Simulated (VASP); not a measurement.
Calculation: PBE GGA, VASP's PBE PAW potentials (set 64) (plane waves; VASP).

VASP input:

### KPOINTS
```
Automatic mesh
0
Gamma
9 9 9
0 0 0
```

**INCAR**
```
ALGO  =  Normal
EDIFF  =  1E-8
EDIFFG  =  -0.001
ENCUT  =  520
GGA  =  PE
IBRION  =  1
ISIF  =  2
ISMEAR  =  0
LASPH  =  .TRUE.
LCHARG  =  .FALSE.
LREAL  =  .FALSE.
LWAVE  =  .FALSE.
NELM  =  100
NSW  =  30
PREC  =  Accurate
SIGMA  =  0.05
SYSTEM  =  SiC
```

POSCAR:
```
SiC
1.0
  0.0000000000   2.1750033893   2.1750033893
  2.1750033893   0.0000000000   2.1750033893
  2.1750033893   2.1750033893   0.0000000000
Si C
1 1
Direct
  0.0000000000   0.0000000000   0.0000000000
  0.2500000000   0.2500000000   0.2500000000
```

POTCAR, in this order: Si C (PBE.64 set). Program: vasp_std.

Task: What will the output report for the number of irreducible k-points (NKPTS), largest plane-wave count, number of space-group operations, FFT grid (NGX, NGY, NGZ)?

Result: 
number of irreducible k-points (NKPTS): 35
largest plane-wave count: 562
number of space-group operations: 24
FFT grid (NGX, NGY, NGZ): 24 × 24 × 24

The compound is SiC in the zinc blende structure. This cell is one point of a volume scan, at 0.98 of the reference volume. The start is the result of an earlier pass.
